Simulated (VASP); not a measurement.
Input:

```yaml
crystal:
  lattice:
    - [1.46242, -2.53299, 0.00000]
    - [1.46242, 2.53299, 0.00000]
    - [0.00000, 0.00000, 2.84838]
  atoms:
    - { symbol: W, position: [0.00000, 0.00000, 0.00000] }
    - { symbol: C, position: [0.33333, 0.66667, 0.50000] }
```

Computed with PBE GGA, VASP's PBE PAW potentials (set 64) (plane waves; VASP 6.6.1). Numerical set-up: 600 eV cut-off, 14×14×12 Γ-centred mesh, first-order Methfessel-Paxton smearing of 0.10 eV, potentials W_sv C.

Each row applies one change to this cell, which was relaxed at other settings and keeps the small stress of the first row; at a fixed cut-off the stress holds a Pulay part, so it need not integrate to ΔE exactly. Stress is in GPa, positive when the cell is compressed.

```
change                                                   ΔE (meV/atom)    σxx     σyy     σzz  largest shear component, with its sign (GPa)  largest force (eV/Å)
-------------------------------------------------------  -------------  -----  ------  ------  --------------------------------------------  --------------------
none                                                               0.0  -0.17   -0.17    0.61                                          0.00                 0.000
uniaxial strain of -2.0 % along x                                  9.8  15.10    4.50    4.16                                          0.00                 0.107
atom 2 (C) moved by 0.050 Å along z                                8.5   0.25    0.25    1.38                                          0.00                 0.678
atom 2 (C) moved by 0.200 Å along x                                [?]    [?]     [?]     [?]                                           [?]                   [?]
atom 2 (C) moved by 0.050 Å along x                                [?]    [?]     [?]     [?]                                           [?]                   [?]
biaxial strain of -1.5 % in the yz plane                          15.9   6.69   13.53   18.59                                          0.00                 0.107
biaxial strain of +2.0 % in the yz plane                          24.0  -7.07  -16.07  -19.71                                          0.00                 0.054
atom 2 (C) moved by -0.150 Å along z                              77.0   4.08    4.08    6.66                                          0.00                 2.071
uniaxial strain of +1.5 % along y with the ions relaxed            5.0  -3.53  -10.14   -1.86                                          0.00                 0.000
```

Q: Fill in the missing entries.

A: 
- atom 2 (C) moved by 0.200 Å along x, ΔE (meV/atom): 147.2
- atom 2 (C) moved by 0.200 Å along x, σxx: 3.97
- atom 2 (C) moved by 0.200 Å along x, σyy: 3.84
- atom 2 (C) moved by 0.200 Å along x, σzz: 9.82
- atom 2 (C) moved by 0.200 Å along x, largest shear component, with its sign (GPa): -7.08
- atom 2 (C) moved by 0.200 Å along x, largest force (eV/Å): 2.917
- atom 2 (C) moved by 0.050 Å along x, ΔE (meV/atom): 9.3
- atom 2 (C) moved by 0.050 Å along x, σxx: 0.02
- atom 2 (C) moved by 0.050 Å along x, σyy: 0.14
- atom 2 (C) moved by 0.050 Å along x, σzz: 1.12
- atom 2 (C) moved by 0.050 Å along x, largest shear component, with its sign (GPa): -1.88
- atom 2 (C) moved by 0.050 Å along x, largest force (eV/Å): 0.746

The compound is WC in the wc structure.
